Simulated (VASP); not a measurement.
```xyz
2
Lattice="0.0000 3.2816 3.2816 3.2816 0.0000 3.2816 3.2816 3.2816 0.0000" Properties=species:S:1:pos:R:3 pbc="T T T"
Ag     0.0000     0.0000     0.0000
I      1.6408     1.6408     1.6408
```

Level of theory: r2SCAN meta-GGA, VASP's PBE PAW potentials (set 64) (plane waves; VASP). Settings: 400 eV cut-off, 13×13×13 Γ-centred mesh, Gaussian smearing of 0.010 eV, potentials Ag I.

### Question
Give the direction-averaged independent-particle dielectric function (no local fields, no excitons; a broadening of 0.1 eV leaves a tail below the gap, and fine structure carries the noise of the k-mesh).

### Answer

| ħω (eV) | ε₁ | ε₂ |
|---|---|---|
| 0.00 | 4.79 | 0.00 |
| 0.10 | 4.79 | 0.00 |
| 0.30 | 4.80 | 0.01 |
| 0.50 | 4.83 | 0.02 |
| 0.70 | 4.87 | 0.02 |
| 0.90 | 4.92 | 0.03 |
| 1.10 | 4.99 | 0.04 |
| 1.30 | 5.09 | 0.06 |
| 1.50 | 5.23 | 0.09 |
| 1.70 | 5.44 | 0.19 |
| 1.90 | 5.59 | 0.32 |
| 2.10 | 5.65 | 0.80 |
| 2.30 | 5.53 | 0.78 |
| 2.50 | 5.61 | 0.82 |
| 2.70 | 5.80 | 1.32 |
| 2.90 | 5.51 | 1.02 |
| 3.10 | 5.93 | 1.11 |
| 3.30 | 5.88 | 1.80 |
| 3.50 | 6.06 | 1.71 |
| 3.70 | 6.59 | 2.10 |
| 3.90 | 5.73 | 2.87 |
| 4.10 | 5.85 | 3.50 |
| 4.30 | 4.86 | 2.85 |
| 4.50 | 5.33 | 2.74 |
| 4.70 | 5.32 | 3.22 |
| 4.90 | 5.19 | 2.38 |
| 5.10 | 6.04 | 3.27 |
| 5.30 | 5.92 | 3.56 |
| 5.50 | 7.43 | 4.10 |
| 5.70 | 6.01 | 7.43 |
| 5.90 | 3.63 | 6.82 |
| 6.10 | 2.98 | 5.52 |
| 6.30 | 3.49 | 5.23 |
| 6.50 | 3.86 | 5.42 |
| 6.70 | 4.08 | 6.28 |
| 6.90 | 2.86 | 6.99 |
| 7.10 | 2.19 | 7.65 |
| 7.30 | 0.69 | 7.34 |
| 7.50 | -0.09 | 6.61 |
| 7.70 | -0.89 | 5.74 |
ε₂ peaks at 4.2 eV (height 3.5), 5.7 eV (height 7.4), 7.2 eV (height 7.7); ε₁(0) averages 4.79, so the electronic refractive index below the gap tends to √4.79 = 2.19.

The compound is AgI in the zinc blende structure, whereas wurtzite is the usual form. It was relaxed first.
